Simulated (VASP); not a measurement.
Method: PBE GGA, VASP's PBE PAW potentials (set 64) (plane waves; VASP 6.6.1).

VASP input:

**POSCAR**
```
Ru36Ta
1
    8.1480306696    -0.0000000000     0.0000000000
    4.0740153348     7.0564020210     0.0000000000
    0.0000000000     0.0000000000    20.4066461584
Ru Ta
36 1
Direct
 -0.1111110000   0.2222220000   0.3428010000
  0.2222220000   0.2222220000   0.3428010000
  0.5555560000   0.2222220000   0.3428010000
 -0.1111110000   0.5555560000   0.3428010000
  0.2222220000   0.5555560000   0.3428010000
  0.5555560000   0.5555560000   0.3428010000
 -0.1111110000   0.8888890000   0.3428010000
  0.2222220000   0.8888890000   0.3428010000
  0.5555560000   0.8888890000   0.3428010000
  0.0000000000   0.0000000000   0.4476000000
  0.3333330000   0.0000000000   0.4476000000
  0.6666670000   0.0000000000   0.4476000000
  0.0000000000   0.3333330000   0.4476000000
  0.3333330000   0.3333330000   0.4476000000
  0.6666670000   0.3333330000   0.4476000000
  0.0000000000   0.6666670000   0.4476000000
  0.3333330000   0.6666670000   0.4476000000
  0.6666670000   0.6666670000   0.4476000000
 -0.1111110000   0.2222220000   0.5524000000
  0.2222220000   0.2222220000   0.5524000000
  0.5555560000   0.2222220000   0.5524000000
 -0.1111110000   0.5555560000   0.5524000000
  0.2222220000   0.5555560000   0.5524000000
  0.5555560000   0.5555560000   0.5524000000
 -0.1111110000   0.8888890000   0.5524000000
  0.2222220000   0.8888890000   0.5524000000
  0.5555560000   0.8888890000   0.5524000000
  0.0000000000   0.0000000000   0.6571990000
  0.3333330000   0.0000000000   0.6571990000
  0.6666670000   0.0000000000   0.6571990000
  0.0000000000   0.3333330000   0.6571990000
  0.3333330000   0.3333330000   0.6571990000
  0.6666670000   0.3333330000   0.6571990000
  0.0000000000   0.6666670000   0.6571990000
  0.3333330000   0.6666670000   0.6571990000
  0.6666670000   0.6666670000   0.6571990000
  0.4444440000   0.4444440000   0.7531440000
```

INCAR:
```
# general
SYSTEM  = Ru36Ta
PREC    = Normal
ENCUT   = 400
LREAL   = Auto
LASPH   = .True.
ISYM    = 0

# electronic loop
EDIFF   = 1E-5
NELM    = 100
NELMIN  = 4
ALGO    = Fast
LMAXMIX = 6

# smearing
ISMEAR  = 1
SIGMA   = 0.1

# functional
GGA     = PE

# ions
IBRION  = 2
NSW     = 60
ISIF    = 2
EDIFFG  = -0.03

# output
LWAVE   = .False.
LCHARG  = .False.
```

**KPOINTS**
```
Automatic mesh
0
Monkhorst-Pack
3 3 1
0 0 0
```

POTCAR, in this order: Ru Ta (PBE.64 set). Program: vasp_std.

The resulting files:

**OSZICAR**
```
...
RMM:   9    -0.325241057868E+03   -0.16264E-05   -0.17636E-05  1039   0.745E-03
   3 F= -.32524106E+03 E0= -.32524683E+03  d E =-.554620E+00
       N       E                     dE             d eps       ncg     rms          rms(c)
DAV:   1    -0.325336941605E+03   -0.95885E-01   -0.48456E+01  1750   0.133E+01    0.141E+00
RMM:   2    -0.325427433214E+03   -0.90492E-01   -0.75687E-01  1799   0.230E+00    0.169E+00
RMM:   3    -0.325406481821E+03    0.20951E-01   -0.21306E-01  1988   0.106E+00    0.114E+00
RMM:   4    -0.325427280150E+03   -0.20798E-01   -0.12993E-01  2314   0.556E-01    0.148E+00
RMM:   5    -0.325398671851E+03    0.28608E-01   -0.60380E-02  1956   0.427E-01    0.791E-01
RMM:   6    -0.325390781385E+03    0.78905E-02   -0.29929E-02  1859   0.354E-01    0.349E-01
RMM:   7    -0.325391386008E+03   -0.60462E-03   -0.17441E-02  2165   0.218E-01    0.263E-01
RMM:   8    -0.325390316400E+03    0.10696E-02   -0.47732E-03  1947   0.133E-01    0.958E-02
RMM:   9    -0.325390420056E+03   -0.10366E-03   -0.25218E-03  2358   0.683E-02    0.849E-02
RMM:  10    -0.325390328899E+03    0.91158E-04   -0.66378E-04  1978   0.457E-02    0.466E-02
RMM:  11    -0.325390321354E+03    0.75444E-05   -0.21793E-04  2094   0.244E-02    0.318E-02
RMM:  12    -0.325390331565E+03   -0.10211E-04   -0.14709E-04  2011   0.194E-02    0.252E-02
RMM:  13    -0.325390331097E+03    0.46805E-06   -0.42799E-05  1260   0.116E-02
   4 F= -.32539033E+03 E0= -.32539603E+03  d E =-.149273E+00
       N       E                     dE             d eps       ncg     rms          rms(c)
DAV:   1    -0.325393759888E+03   -0.34283E-02   -0.44629E+00  1820   0.401E+00    0.425E-01
RMM:   2    -0.325402348748E+03   -0.85889E-02   -0.65672E-02  1800   0.681E-01    0.542E-01
RMM:   3    -0.325401531376E+03    0.81737E-03   -0.20890E-02  2060   0.314E-01    0.439E-01
RMM:   4    -0.325400664038E+03    0.86734E-03   -0.11189E-02  2254   0.168E-01    0.374E-01
RMM:   5    -0.325399082865E+03    0.15812E-02   -0.49169E-03  1889   0.134E-01    0.216E-01
RMM:   6    -0.325398537104E+03    0.54576E-03   -0.24970E-03  1829   0.106E-01    0.109E-01
RMM:   7    -0.325398576313E+03   -0.39209E-04   -0.14278E-03  2119   0.647E-02    0.754E-02
RMM:   8    -0.325398497105E+03    0.79208E-04   -0.42332E-04  1979   0.378E-02    0.296E-02
RMM:   9    -0.325398503104E+03   -0.59984E-05   -0.20077E-04  2089   0.194E-02    0.242E-02
RMM:  10    -0.325398495952E+03    0.71519E-05   -0.48647E-05  1400   0.133E-02
   5 F= -.32539850E+03 E0= -.32540367E+03  d E =-.157438E+00
       N       E                     dE             d eps       ncg     rms          rms(c)
DAV:   1    -0.325422350639E+03   -0.23848E-01   -0.10384E+01  1750   0.623E+00    0.559E-01
RMM:   2    -0.325441485733E+03   -0.19135E-01   -0.14977E-01  1823   0.105E+00    0.805E-01
RMM:   3    -0.325435271751E+03    0.62140E-02   -0.36623E-02  2005   0.461E-01    0.552E-01
RMM:   4    -0.325433863058E+03    0.14087E-02   -0.17873E-02  2449   0.228E-01    0.400E-01
RMM:   5    -0.325431588034E+03    0.22750E-02   -0.77663E-03  1853   0.175E-01    0.222E-01
RMM:   6    -0.325431579499E+03    0.85351E-05   -0.62173E-03  1838   0.172E-01    0.211E-01
RMM:   7    -0.325431124761E+03    0.45474E-03   -0.23546E-03  1869   0.104E-01    0.107E-01
RMM:   8    -0.325430956329E+03    0.16843E-03   -0.81982E-04  2093   0.494E-02    0.389E-02
RMM:   9    -0.325430960020E+03   -0.36908E-05   -0.32476E-04  2207   0.269E-02    0.354E-02
RMM:  10    -0.325430943035E+03    0.16985E-04   -0.94688E-05  1882   0.184E-02    0.152E-02
RMM:  11    -0.325430950962E+03   -0.79272E-05   -0.49138E-05  1312   0.120E-02
   6 F= -.32543095E+03 E0= -.32543567E+03  d E =-.324550E-01
       N       E                     dE             d eps       ncg     rms          rms(c)
DAV:   1    -0.325432261569E+03   -0.13185E-02   -0.11463E+00  1806   0.207E+00    0.190E-01
RMM:   2    -0.325434487797E+03   -0.22262E-02   -0.16823E-02  1835   0.351E-01    0.279E-01
RMM:   3    -0.325433778693E+03    0.70910E-03   -0.41976E-03  2013   0.154E-01    0.195E-01
RMM:   4    -0.325433535009E+03    0.24368E-03   -0.20171E-03  2444   0.761E-02    0.132E-01
RMM:   5    -0.325433299852E+03    0.23516E-03   -0.86107E-04  1831   0.595E-02    0.680E-02
RMM:   6    -0.325433336664E+03   -0.36813E-04   -0.71340E-04  1858   0.569E-02    0.758E-02
RMM:   7    -0.325433263192E+03    0.73472E-04   -0.23545E-04  1829   0.341E-02    0.299E-02
RMM:   8    -0.325433253867E+03    0.93253E-05   -0.96790E-05  1660   0.156E-02
   7 F= -.32543325E+03 E0= -.32543774E+03  d E =-.347579E-01
       N       E                     dE             d eps       ncg     rms          rms(c)
DAV:   1    -0.325439666725E+03   -0.64035E-02   -0.36620E+00  1750   0.366E+00    0.325E-01
RMM:   2    -0.325444347185E+03   -0.46805E-02   -0.48547E-02  1794   0.601E-01    0.342E-01
RMM:   3    -0.325443817442E+03    0.52974E-03   -0.14727E-02  2040   0.281E-01    0.255E-01
RMM:   4    -0.325445540648E+03   -0.17232E-02   -0.81375E-03  2369   0.143E-01    0.388E-01
RMM:   5    -0.325443036483E+03    0.25042E-02   -0.28215E-03  1969   0.898E-02    0.120E-01
RMM:   6    -0.325443177881E+03   -0.14140E-03   -0.27116E-03  2015   0.929E-02    0.140E-01
RMM:   7    -0.325442910811E+03    0.26707E-03   -0.84124E-04  1807   0.640E-02    0.517E-02
RMM:   8    -0.325442907948E+03    0.28635E-05   -0.45098E-04  2199   0.339E-02    0.348E-02
RMM:   9    -0.325442897484E+03    0.10464E-04   -0.10535E-04  1790   0.181E-02    0.176E-02
RMM:  10    -0.325442894499E+03    0.29845E-05   -0.28580E-05  1142   0.937E-03
   8 F= -.32544289E+03 E0= -.32544758E+03  d E =-.964063E-02
       N       E                     dE             d eps       ncg     rms          rms(c)
DAV:   1    -0.325443201463E+03   -0.30398E-03   -0.23782E-01  1852   0.931E-01    0.843E-02
RMM:   2    -0.325443517932E+03   -0.31647E-03   -0.32656E-03  1793   0.155E-01    0.915E-02
RMM:   3    -0.325443479501E+03    0.38431E-04   -0.10161E-03  2054   0.726E-02    0.653E-02
RMM:   4    -0.325443601485E+03   -0.12198E-03   -0.53830E-04  2351   0.368E-02    0.100E-01
RMM:   5    -0.325443440155E+03    0.16133E-03   -0.19006E-04  1952   0.229E-02    0.327E-02
RMM:   6    -0.325443451691E+03   -0.11536E-04   -0.18215E-04  1977   0.242E-02    0.365E-02
RMM:   7    -0.325443436788E+03    0.14904E-04   -0.55574E-05  1524   0.166E-02    0.126E-02
RMM:   8    -0.325443436595E+03    0.19289E-06   -0.21538E-05  1067   0.892E-03
   9 F= -.32544344E+03 E0= -.32544816E+03  d E =-.101827E-01
       N       E                     dE             d eps       ncg     rms          rms(c)
DAV:   1    -0.325443447459E+03   -0.10672E-04   -0.11663E-02  1996   0.207E-01    0.184E-02
RMM:   2    -0.325443465564E+03   -0.18105E-04   -0.17045E-04  1806   0.347E-02    0.205E-02
RMM:   3    -0.325443470470E+03   -0.49059E-05   -0.63187E-05  1497   0.163E-02    0.214E-02
RMM:   4    -0.325443467198E+03    0.32724E-05   -0.16370E-05  1031   0.820E-03
  10 F= -.32544347E+03 E0= -.32544817E+03  d E =-.102133E-01
       N       E                     dE             d eps       ncg     rms          rms(c)
DAV:   1    -0.325444343322E+03   -0.87285E-03   -0.47378E-01  1806   0.133E+00    0.109E-01
RMM:   2    -0.325445017976E+03   -0.67465E-03   -0.53003E-03  1779   0.210E-01    0.138E-01
RMM:   3    -0.325445033254E+03   -0.15278E-04   -0.20470E-03  2317   0.949E-02    0.109E-01
RMM:   4    -0.325444980062E+03    0.53192E-04   -0.82642E-04  2032   0.500E-02    0.935E-02
RMM:   5    -0.325444864903E+03    0.11516E-03   -0.37919E-04  1860   0.399E-02    0.437E-02
RMM:   6    -0.325444865588E+03   -0.68531E-06   -0.25972E-04  1898   0.330E-02    0.358E-02
RMM:   7    -0.325444854589E+03    0.10999E-04   -0.93167E-05  1724   0.189E-02    0.176E-02
RMM:   8    -0.325444851083E+03    0.35060E-05   -0.26315E-05  1160   0.928E-03
  11 F= -.32544485E+03 E0= -.32544970E+03  d E =-.138389E-02
```

### OUTCAR
```
------------------------ aborting loop because EDIFF is reached ----------------------------------------
  FORCE on cell =-STRESS in cart. coord.  units (eV):
  Direction    XX          YY          ZZ          XY          YZ          ZX
  --------------------------------------------------------------------------------------
  Total      -23.8643422    -23.7184908      0.2544651     -0.1262913      0.0702046      0.1213565
  in kB      -32.5876051    -32.3884399      0.3474811     -0.1724553      0.0958668      0.1657167
  external PRESSURE =     -21.5428547 kB  Pullay stress =       0.0000000 kB
  volume of cell :     1173.30
      direct lattice vectors                 reciprocal lattice vectors
     8.148030670  0.000000000  0.000000000     0.122729042 -0.070857641  0.000000000
     4.074015335  7.056402021  0.000000000     0.000000000  0.141715282  0.000000000
     0.000000000  0.000000000 20.406646158     0.000000000  0.000000000  0.049003643
 POSITION                                       TOTAL-FORCE (eV/Angst)
 -----------------------------------------------------------------------------------
      8.15301      1.56698      7.04775        -0.008629      0.004654     -0.012155
      2.70775      1.56332      7.04680         0.002882      0.001653     -0.008362
      5.43286      1.56098      7.06166        -0.003380     -0.000882      0.003642
      9.50577      3.91454      7.06781         0.001591      0.009988      0.006779
      4.06828      3.92451      7.06166        -0.002451     -0.002492      0.003630
      6.79245      3.92162      7.06245         0.010051      0.005804      0.010620
     10.87011      6.27586      7.06746         0.004460      0.002567      0.007496
      5.43354      6.27722      7.04775        -0.000285     -0.009797     -0.012175
      8.14297      6.27497      7.06781         0.009452     -0.003622      0.006786
     12.21427      7.05191      9.11878        -0.007233     -0.004182     -0.001509
      6.79922      7.05197      9.11414         0.002017      0.000674     -0.002282
      5.43362      0.00371      9.14987        -0.004902      0.002210     -0.011492
      9.50680      2.36231      9.11414         0.001555      0.001425     -0.002295
      4.08041      2.35583      9.14450        -0.004380     -0.002523      0.009158
      6.78333      2.35526      9.14726         0.009487      0.000911      0.005583
      2.72003      4.70379      9.14987        -0.000573     -0.005345     -0.011488
      5.43138      4.69691      9.14726         0.005499      0.007733      0.005593
      8.14596      4.70307      9.15000         0.005804      0.003345      0.006893
      8.15700      1.56504     11.22347         0.012535     -0.003090     -0.010006
      2.70742      1.56313     11.22259         0.010879      0.006302     -0.011316
      5.43053      1.57618     11.26396         0.001636     -0.013909     -0.005436
      9.50721      3.91381     11.28645        -0.004992      0.005501      0.009155
      4.08027      3.91489     11.26395        -0.011187      0.008360     -0.005442
      6.78203      3.91560     11.26604         0.006693      0.003867     -0.012473
     10.87040      6.27603     11.28547        -0.002031     -0.001150      0.009544
      5.43386      6.28165     11.22347         0.003561      0.012383     -0.010026
      8.14306      6.27658     11.28644         0.002294     -0.007078      0.009142
     12.21914      7.05473     13.32699         0.001325      0.000760     -0.000257
      6.79385      7.05458     13.32989        -0.018163      0.004140      0.011841
      9.50521      7.04258     13.36264         0.000671     -0.001348      0.012256
      9.50636      2.35636     13.32989        -0.005491     -0.017796      0.011858
      4.01041      2.31541     13.45363        -0.012504     -0.007229     -0.012770
      6.84893      2.31412     13.45425         0.007621     -0.005919     -0.013369
     10.85166      4.71047     13.36264        -0.000833      0.001239      0.012264
      5.42856      4.77429     13.45425        -0.001313      0.009578     -0.013362
      8.16421      4.71361     13.36408        -0.014953     -0.008634      0.015633
      5.43313      3.13682     15.16171         0.003290      0.001902     -0.001659
 -----------------------------------------------------------------------------------
    total drift:                               -0.033332     -0.019278      0.119073
  FREE ENERGIE OF THE ION-ELECTRON SYSTEM (eV)
  ---------------------------------------------------
  free  energy   TOTEN  =      -325.4448510830 eV

  energy  without entropy=     -325.4593847617  energy(sigma->0) =     -325.44969564

 reached required accuracy - stopping structural energy minimisation
```
(Selected blocks of OUTCAR.)

CONTCAR:
```
Ru36Ta
   1.00000000000000
     8.1480306696000007    0.0000000000000000    0.0000000000000000
     4.0740153348000003    7.0564020210000002    0.0000000000000000
     0.0000000000000000    0.0000000000000000   20.4066461584000010
  Ru              Ta
    36     1
Direct
     0.8895784627284502    0.2220643816440532    0.3453654810290767
     0.2215461274546167    0.2215464462726100    0.3453188324201785
     0.5561630878390803    0.2212144111384241    0.3460468249892702
     0.8892585552448716    0.5547499841136552    0.3463485765838507
     0.2212141779550965    0.5561632425701977    0.3460468746265015
     0.5557536764549124    0.5557539299535430    0.3460856111293949
     0.8893856051134286    0.8893854506833621    0.3463314456053482
     0.2220643406715042    0.8895785003673491    0.3453654631923773
     0.5547498768397870    0.8892586468334924    0.3463484318232641
     0.9993635237906151    0.9993635669676429    0.4468536484551497
     0.3347756254205393    0.9993723397116837    0.4466262091714087
     0.6665996156001137    0.0005263636482374    0.4483770170554524
     0.9993724832280138    0.3347756485717731    0.4466262537119862
     0.3338570065136546    0.3338567132982849    0.4481135775833912
     0.6656233790643865    0.3337764498691559    0.4482489263133557
     0.0005266096654154    0.6665995232179218    0.4483771404301945
     0.3337766981770132    0.6656235144095688    0.4482489035668236
     0.6664972534965228    0.6664973831370855    0.4483831162941205
     0.8902057871908383    0.2217897571066626    0.5499909898572120
     0.2215192897924271    0.2215189786888579    0.5499478803462813
     0.5547994233613461    0.2233681487964193    0.5519748535443186
     0.8894874784919008    0.5546465157826544    0.5530769487508949
     0.2233680535152336    0.5547994912234253    0.5519748174647395
     0.5549011039669919    0.5549006960090608    0.5520770586091747
     0.8894092553391821    0.8894089158433045    0.5530291898942329
     0.2217900195245659    0.8902054895640529    0.5499909889220885
     0.5546462449749623    0.8894875047999993    0.5530769022238298
     0.9997626668234197    0.9997625353756175    0.6530708772290911
     0.3339323909654555    0.9997411705209092    0.6532130789202427
     0.6675451157011538    0.9980410442764317    0.6548181858766573
     0.9997405390905176    0.3339324548572942    0.6532129881420925
     0.3281290318837430    0.3281290812093919    0.6592768070080592
     0.6765895401757590    0.3279464896169824    0.6593071139216241
     0.9980411737996119    0.6675455004305982    0.6548182520236262
     0.3279473054958903    0.6765891632531086    0.6593073311820883
     0.6679905109176139    0.6679905310325406    0.6548884436389517
     0.4445349637313850    0.4445360352046679    0.7429789584636489
```

The cell holds a wide vacuum, so values per volume refer to the whole cell.

The cell is a thin slab with vacuum, built from Ru (hcp): Ta adatom in an fcc hollow site of the close-packed face.
